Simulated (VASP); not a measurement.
Data:

```yaml
crystal:
  lattice:
    - [11.19381, 0.00000, 0.00000]
    - [0.00000, 3.82178, 0.00000]
    - [0.00000, 0.00000, 4.58357]
  atoms:
    - { symbol: Ge, position: [0.12881, 0.25000, 0.11553] }
    - { symbol: Ge, position: [0.87119, 0.75000, 0.88447] }
    - { symbol: Ge, position: [0.37119, 0.75000, 0.61553] }
    - { symbol: Ge, position: [0.62881, 0.25000, 0.38447] }
    - { symbol: Se, position: [0.85043, 0.25000, 0.51384] }
    - { symbol: Se, position: [0.14957, 0.75000, 0.48616] }
    - { symbol: Se, position: [0.64957, 0.75000, 0.01384] }
    - { symbol: Se, position: [0.35043, 0.25000, 0.98616] }
```

These are r2SCAN meta-GGA, VASP's PBE PAW potentials (set 64) (plane waves; VASP) values and carry that method's errors. Numerical set-up: 400 eV cut-off, 3×7×6 Γ-centred mesh, tetrahedra with Blöchl corrections, potentials Ge_d Se.

Question: Give the energies of bands 34 to 47 at the high-symmetry points, in eV from the valence-band maximum.

Answer: 
```json
[
 {"band": "34", "Γ": "-3.00", "X": "-3.17", "S": "-2.44", "Y": "-2.68", "Z": "-2.10", "U": "-2.32", "R": "-4.00", "T": "-3.85"},
 {"band": "35", "Γ": "-1.98", "X": "-1.90", "S": "-2.44", "Y": "-2.18", "Z": "-1.71", "U": "-2.11", "R": "-4.00", "T": "-3.57"},
 {"band": "36", "Γ": "-1.91", "X": "-1.90", "S": "-2.44", "Y": "-2.18", "Z": "-1.71", "U": "-2.11", "R": "-4.00", "T": "-3.57"},
 {"band": "37", "Γ": "-1.52", "X": "-1.73", "S": "-1.59", "Y": "-1.58", "Z": "-0.93", "U": "-0.71", "R": "-1.45", "T": "-1.92"},
 {"band": "38", "Γ": "-1.01", "X": "-1.73", "S": "-1.59", "Y": "-1.58", "Z": "-0.93", "U": "-0.71", "R": "-1.45", "T": "-1.92"},
 {"band": "39", "Γ": "-0.82", "X": "-0.39", "S": "-1.59", "Y": "-1.27", "Z": "-0.39", "U": "-0.45", "R": "-1.45", "T": "-1.45"},
 {"band": "40", "Γ": "0.00", "X": "-0.39", "S": "-1.59", "Y": "-1.27", "Z": "-0.39", "U": "-0.45", "R": "-1.45", "T": "-1.45"},
 {"band": "41", "Γ": "1.11", "X": "2.40", "S": "1.81", "Y": "1.43", "Z": "1.67", "U": "1.70", "R": "2.96", "T": "3.21"},
 {"band": "42", "Γ": "2.69", "X": "2.40", "S": "1.81", "Y": "1.43", "Z": "1.67", "U": "1.70", "R": "2.96", "T": "3.21"},
 {"band": "43", "Γ": "2.83", "X": "2.67", "S": "1.81", "Y": "1.69", "Z": "2.35", "U": "2.20", "R": "2.96", "T": "3.38"},
 {"band": "44", "Γ": "2.93", "X": "2.67", "S": "1.81", "Y": "1.69", "Z": "2.35", "U": "2.20", "R": "2.96", "T": "3.38"},
 {"band": "45", "Γ": "3.17", "X": "3.50", "S": "2.52", "Y": "2.38", "Z": "2.82", "U": "2.97", "R": "4.90", "T": "4.98"},
 {"band": "46", "Γ": "3.29", "X": "3.50", "S": "2.52", "Y": "2.38", "Z": "2.82", "U": "2.97", "R": "4.90", "T": "4.98"},
 {"band": "47", "Γ": "3.76", "X": "3.96", "S": "2.52", "Y": "2.76", "Z": "2.91", "U": "3.71", "R": "4.90", "T": "5.15"}
]
```

The gap is direct, 1.11 eV, from the valence maximum at Γ to the conduction minimum at Γ.

The structure comes from a computed database's GeSe entry (Pnma); how it stands against other phases isn't given here. It was relaxed first.
